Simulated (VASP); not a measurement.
# GW on AlN, part 3 of 4

How does the gap of AlN change from the starting functional to GW? The cell is of the wurtzite type, one of the forms listed for this formula. The start is a cell from a database of measured crystal structures.

VASP 6.6.1, plane waves and PAW; the level of theory is named at each step.

So far, quasiparticle gap on the mesh (eV): step 3 (G0W0, ENCUTGW 100, bands in the sums 96) 5.68; step 5 (G0W0, ENCUTGW 140, bands in the sums 160) 5.80. Also gap on the k-mesh (eV): step 2 (empty bands) 4.21.

The database entry behind the starting cell differs from later determinations by our own check (inner coordinate u about 0.002 short), so it need not match the best structure at ambient conditions.

**6. Empty bands**

This step: PBE; plane waves and PAW (Al_GW, N_GW) (VASP 6.6.1).

The empty bands are made again, for the run that follows.

Contents of INCAR:

```
SYSTEM = AlN
PREC = Accurate
ENCUT = 450
ISMEAR = 0
SIGMA = 0.01
LREAL = .FALSE.
GGA = PE
NBANDS = 232
ALGO = Exact
NELM = 1
LWAVE = .TRUE.
LCHARG = .FALSE.
LOPTICS = .TRUE.
NEDOS = 1000
CSHIFT = 0.1
```

Contents of POSCAR:

```
AlN
1.0
    3.1130000000      0.0000000000      0.0000000000
   -1.5565000000      2.6959370820      0.0000000000
    0.0000000000      0.0000000000      4.9810000000
Al N
2 2
Direct
    0.3333333333      0.6666666667      0.0000000000
    0.6666666667      0.3333333333      0.5000000000
    0.3333333333      0.6666666667      0.3800000000
    0.6666666667      0.3333333333      0.8800000000
```

Contents of KPOINTS:

```
Automatic mesh
0
Gamma
6 6 4
0 0 0
```

The projector-augmented-wave data sets are Al_GW and N_GW (PBE family, release 64).

Command:

```sh
$ mpirun -np 8 vasp_std
```

Log:

```text
[banner, memory and clock lines left out]
running    8 mpi-ranks, on    1 nodes
[...]
[... a notice as in an earlier step ...]

 LDA part: xc-table for (Slater+PW92), standard interpolation
 found WAVECAR, reading the header
  number of bands has changed, file:    14 present:   232
  trying to continue reading WAVECAR, but it might fail
 POSCAR, INCAR and KPOINTS ok, starting setup
[...]
reading WAVECAR
 random initialization beyond band           14
 the WAVECAR file was read successfully
 initial charge from wavefunction
 entering main loop
       N       E                     dE             d eps       ncg     rms          rms(c)
[... 1 cycle as in an earlier step ...]
   1 F= -.29815157E+02 E0= -.29815157E+02  d E =-.574092-113
 writing wavefunctions
 optical routines
 imaginary and real dielectric function
 recalculating local potential from charge density
 direction            1
 direction            2
 direction            3
```

It took 9.2 s on 8 MPI ranks of Intel Xeon Platinum 8259CL at 2.50GHz (Skylake/Cascade Lake), shared host; peak memory 1.5 GiB.

Parts of OUTCAR (step 6):

```text
  Total        0.2017437      0.2017437      0.6155209     -0.0000000     -0.0000000      0.0000000
  in kB        7.7322377      7.7322377     23.5910874     -0.0000000     -0.0000000      0.0000000
  external PRESSURE =      13.0185209 kB  Pullay stress =       0.0000000 kB

 POSITION                                       TOTAL-FORCE (eV/Angst)
 -----------------------------------------------------------------------------------
     -0.00000      1.79729      0.00000        -0.000000      0.000000     -0.129586
      1.55650      0.89865      2.49050         0.000000     -0.000000     -0.129586
     -0.00000      1.79729      1.89278         0.000000      0.000000      0.129586
      1.55650      0.89865      4.38328        -0.000000      0.000000      0.129586
 -----------------------------------------------------------------------------------
    total drift:                               -0.000000      0.000000     -0.000204

[... 3 parts as in an earlier step ...]

[... 2 further parts left out ...]
[key lines of the parts left out:]
E-fermi :   5.2648
```

WAVECAR now holds 232 bands for 16 electrons.

**7. G0W0, ENCUTGW 180, bands in the sums 232**

This step: G0W0 on PBE; plane waves and PAW (Al_GW, N_GW) (VASP 6.6.1).

ENCUTGW rises to 180 eV and the bands with it, to about the number of plane waves under that cutoff.

Contents of INCAR:

```
SYSTEM = AlN
PREC = Accurate
ENCUT = 450
ISMEAR = 0
SIGMA = 0.01
LREAL = .FALSE.
GGA = PE
NBANDS = 232
ALGO = EVGW0
NELMGW = 1
ENCUTGW = 180
NOMEGA = 48
PRECFOCK = Fast
NBANDSGW = 16
LWAVE = .FALSE.
LCHARG = .FALSE.
```

POSCAR is that of step 6.

KPOINTS is that of step 6.

Command:

```sh
$ mpirun -np 8 vasp_std
```

Log:

```text
[banner, memory and clock lines left out]
running    8 mpi-ranks, on    1 nodes
[...]
[... a notice as in an earlier step ...]

|                                                                             |
|           W    W    AA    RRRRR   N    N  II  N    N   GGGG   !!!           |
|           W    W   A  A   R    R  NN   N  II  NN   N  G    G  !!!           |
|           W    W  A    A  R    R  N N  N  II  N N  N  G       !!!           |
|           W WW W  AAAAAA  RRRRR   N  N N  II  N  N N  G  GGG   !            |
|           WW  WW  A    A  R   R   N   NN  II  N   NN  G    G                |
|           W    W  A    A  R    R  N    N  II  N    N   GGGG   !!!           |
|                                                                             |
|     The default for ENCUTGWSOFT is different in this version of VASP.       |
|     please manually set ENCUTGWSOFT =180 in the INCAR file.                 |
|                                                                             |

[...]
total number of BLAS operations       7435.42 Gflops
NQ=  17    0.3333    0.0000    0.5000,
|.........|.........|.........|.........|.........|.........|.........|.........
 performed      18698000 updates of chi_q(r,r)
 total number of BLAS operations       7910.79 Gflops
NQ=  18    0.5000    0.0000    0.5000,
|.........|.........|.........|.........|.........|.........|.........|.........
 performed      19614000 updates of chi_q(r,r)
 total number of BLAS operations       8292.14 Gflops
NQ=  19    0.1667    0.1667    0.5000,
|.........|.........|.........|.........|.........|.........|.........|.........
 performed      20842000 updates of chi_q(r,r)
 total number of BLAS operations       8821.25 Gflops
NQ=  20    0.3333    0.1667    0.5000,
|.........|.........|.........|.........|.........|.........|.........|.........
 performed      22248000 updates of chi_q(r,r)
 total number of BLAS operations       9406.38 Gflops
NQ=  21    0.3333    0.3333    0.5000,
|.........|.........|.........|.........|.........|.........|.........|.........
 performed      23046000 updates of chi_q(r,r)
 total number of BLAS operations       9738.33 Gflops
 resolving degeneracies of screened two electron integrals

 calculate QP shifts <psi_nk| G(iteration)W_0 |psi_nk>: iteration 1
 entering main loop
[key lines of the parts left out:]
E-fermi :   7.2138
```

Run time: 3.5 min. Hardware: 8 MPI ranks; peak memory 2.5 GiB; 28 min of CPU time.

Parts of OUTCAR (step 7):

```text
 QP shifts <psi_nk| G(iteration)W_0 |psi_nk>: iteration 1
 for sc-GW calculations column KS-energies equals QP-energies in previous step
 and V_xc(KS)=  KS-energies - (<T + V_ion + V_H > + <T+V_H+V_ion>^1  + <V_x>^1)
 k-point   1 :       0.0000    0.0000    0.0000
  band No.  KS-energies  QP-energies   sigma(KS)   V_xc(KS)     V^pw_x(r,r')   Z            occupation Imag(sigma)
    ...
      5       4.2707       3.1968     -17.6902     -16.3022     -20.5936       0.7736       2.0000       0.1010
      6       4.9259       3.9350     -18.0425     -16.7692     -20.7878       0.7783       2.0000       0.0974
      7       4.9259       3.9350     -18.0425     -16.7692     -20.7878       0.7783       2.0000       0.0974
      8       5.1065       4.1559     -18.1009     -16.8772     -20.8052       0.7768       2.0000       0.0969
      9       9.3212      10.0161     -11.6431     -12.4994      -7.8535       0.8115       0.0000      -0.0602
     10      11.7651      12.5622      -9.9897     -10.9646      -5.7028       0.8176       0.0000      -0.0745
     11      15.7169      16.7730     -12.5500     -13.9501      -7.1037       0.7543       0.0000      -0.1466
     12      16.2654      17.0980      -8.8563      -9.8925      -3.9408       0.8035       0.0000      -0.1198
    ...

[... 1 part as in an earlier step ...]

[... 2 further parts left out ...]
[key lines of the parts left out:]
E-fermi :   7.2138
```

The gap is now 5.860 eV, +59 meV against the GW run before.

**8. Empty bands**

This step: PBE; plane waves and PAW (Al_GW, N_GW) (VASP 6.6.1).

The empty bands are made again, for the run that follows.

Contents of INCAR:

```
SYSTEM = AlN
PREC = Accurate
ENCUT = 450
ISMEAR = 0
SIGMA = 0.01
LREAL = .FALSE.
GGA = PE
NBANDS = 312
ALGO = Exact
NELM = 1
LWAVE = .TRUE.
LCHARG = .FALSE.
LOPTICS = .TRUE.
NEDOS = 1000
CSHIFT = 0.1
```

POSCAR is that of step 7.

KPOINTS is that of step 7.

Command:

```sh
$ mpirun -np 8 vasp_std
```

Log:

```text
[banner, memory and clock lines left out]
running    8 mpi-ranks, on    1 nodes
[...]
[... a notice as in an earlier step ...]

 LDA part: xc-table for (Slater+PW92), standard interpolation
 found WAVECAR, reading the header
  number of bands has changed, file:    14 present:   312
  trying to continue reading WAVECAR, but it might fail
 POSCAR, INCAR and KPOINTS ok, starting setup
[...]
reading WAVECAR
 random initialization beyond band           14
 the WAVECAR file was read successfully
 initial charge from wavefunction
 entering main loop
       N       E                     dE             d eps       ncg     rms          rms(c)
[... 1 cycle as in an earlier step ...]
   1 F= -.29815157E+02 E0= -.29815157E+02  d E =-.244332E-18
 writing wavefunctions
 optical routines
 imaginary and real dielectric function
 recalculating local potential from charge density
 direction            1
 direction            2
 direction            3
```

The job ended after 11 s (8 MPI ranks; peak memory 1.5 GiB).

Parts of OUTCAR (step 8):

```text
  Total        0.2017437      0.2017437      0.6155209      0.0000000      0.0000000      0.0000000
  in kB        7.7322377      7.7322377     23.5910875      0.0000000      0.0000000      0.0000000
  external PRESSURE =      13.0185210 kB  Pullay stress =       0.0000000 kB

 POSITION                                       TOTAL-FORCE (eV/Angst)
 -----------------------------------------------------------------------------------
     -0.00000      1.79729      0.00000        -0.000000      0.000000     -0.129586
      1.55650      0.89865      2.49050         0.000000     -0.000000     -0.129586
     -0.00000      1.79729      1.89278         0.000000     -0.000000      0.129586
      1.55650      0.89865      4.38328        -0.000000      0.000000      0.129586
 -----------------------------------------------------------------------------------
    total drift:                               -0.000000      0.000000     -0.000204

[... 3 parts as in an earlier step ...]

[... 2 further parts left out ...]
[key lines of the parts left out:]
E-fermi :   5.1637
```

WAVECAR now holds 312 bands for 16 electrons.

**9. G0W0, ENCUTGW 220, bands in the sums 312**

This step: G0W0 on PBE; plane waves and PAW (Al_GW, N_GW) (VASP 6.6.1).

ENCUTGW rises to 220 eV and the bands with it, to about the number of plane waves under that cutoff.

Contents of INCAR:

```
SYSTEM = AlN
PREC = Accurate
ENCUT = 450
ISMEAR = 0
SIGMA = 0.01
LREAL = .FALSE.
GGA = PE
NBANDS = 312
ALGO = EVGW0
NELMGW = 1
ENCUTGW = 220
NOMEGA = 48
PRECFOCK = Fast
NBANDSGW = 16
LWAVE = .FALSE.
LCHARG = .FALSE.
```

POSCAR is that of step 8.

KPOINTS is that of step 8.

Command:

```sh
$ mpirun -np 8 vasp_std
```

Log:

```text
[banner, memory and clock lines left out]
running    8 mpi-ranks, on    1 nodes
[...]
[... a notice as in an earlier step ...]

|                                                                             |
|           W    W    AA    RRRRR   N    N  II  N    N   GGGG   !!!           |
|           W    W   A  A   R    R  NN   N  II  NN   N  G    G  !!!           |
|           W    W  A    A  R    R  N N  N  II  N N  N  G       !!!           |
|           W WW W  AAAAAA  RRRRR   N  N N  II  N  N N  G  GGG   !            |
|           WW  WW  A    A  R   R   N   NN  II  N   NN  G    G                |
|           W    W  A    A  R    R  N    N  II  N    N   GGGG   !!!           |
|                                                                             |
|     The default for ENCUTGWSOFT is different in this version of VASP.       |
|     please manually set ENCUTGWSOFT =220 in the INCAR file.                 |
|                                                                             |

[...]
total number of BLAS operations      18257.69 Gflops
NQ=  17    0.3333    0.0000    0.5000,
|.........|.........|.........|.........|.........|.........|.........|.........
 performed      25255000 updates of chi_q(r,r)
 total number of BLAS operations      19455.47 Gflops
NQ=  18    0.5000    0.0000    0.5000,
|.........|.........|.........|.........|.........|.........|.........|.........
 performed      26494000 updates of chi_q(r,r)
 total number of BLAS operations      20396.18 Gflops
NQ=  19    0.1667    0.1667    0.5000,
|.........|.........|.........|.........|.........|.........|.........|.........
 performed      28152000 updates of chi_q(r,r)
 total number of BLAS operations      21638.82 Gflops
NQ=  20    0.3333    0.1667    0.5000,
|.........|.........|.........|.........|.........|.........|.........|.........
 performed      30050000 updates of chi_q(r,r)
 total number of BLAS operations      23117.28 Gflops
NQ=  21    0.3333    0.3333    0.5000,
|.........|.........|.........|.........|.........|.........|.........|.........
 performed      31129000 updates of chi_q(r,r)
 total number of BLAS operations      23990.84 Gflops
 resolving degeneracies of screened two electron integrals

 calculate QP shifts <psi_nk| G(iteration)W_0 |psi_nk>: iteration 1
 entering main loop
[key lines of the parts left out:]
E-fermi :   7.2138
```

Wall time 5.2 min (8 MPI ranks); peak memory 3 GiB; 42 min of CPU time.

From OUTCAR (step 9):

```text
 QP shifts <psi_nk| G(iteration)W_0 |psi_nk>: iteration 1
 for sc-GW calculations column KS-energies equals QP-energies in previous step
 and V_xc(KS)=  KS-energies - (<T + V_ion + V_H > + <T+V_H+V_ion>^1  + <V_x>^1)
 k-point   1 :       0.0000    0.0000    0.0000
  band No.  KS-energies  QP-energies   sigma(KS)   V_xc(KS)     V^pw_x(r,r')   Z            occupation Imag(sigma)
    ...
      5       4.2707       3.1134     -17.7997     -16.3022     -20.5936       0.7728       2.0000       0.0578
      6       4.9259       3.8451     -18.1593     -16.7692     -20.7878       0.7775       2.0000       0.0547
      7       4.9259       3.8451     -18.1593     -16.7692     -20.7878       0.7775       2.0000       0.0547
      8       5.1065       4.0646     -18.2200     -16.8772     -20.8052       0.7760       2.0000       0.0537
      9       9.3212       9.9523     -11.7211     -12.4994      -7.8535       0.8109       0.0000      -0.0889
     10      11.7651      12.5214     -10.0393     -10.9646      -5.7028       0.8174       0.0000      -0.0949
     11      15.7169      16.7080     -12.6364     -13.9501      -7.1037       0.7544       0.0000      -0.1604
     12      16.2654      17.0730      -8.8874      -9.8925      -3.9408       0.8035       0.0000      -0.1317
    ...

[... 1 part as in an earlier step ...]

[... 2 further parts left out ...]
[key lines of the parts left out:]
E-fermi :   7.2138
```

The gap is now 5.888 eV, +27 meV against the GW run before.

(Part 3 of 4 ends here.)

[Lines on the potential files, build, host, timing and source positions are cut from VASP's logs without a mark.]

[Logs are printed without paths, hosts, clocks, repeated set-up lines and the standing remarks that a program may print on its own settings, such as how far it seeks lower states.]

[Hosts, paths, dates, database ids (printed as entryN), source tags and the programs' standing remarks are cut or masked in the printed files.]

[Pressures printed for these runs are not shown converged in the cutoff: they can be off by several GPa and have the wrong sign.]

[In band tables of VASP the shares of atoms and orbitals are scaled to a sum of 1 inside the atoms' spheres.]
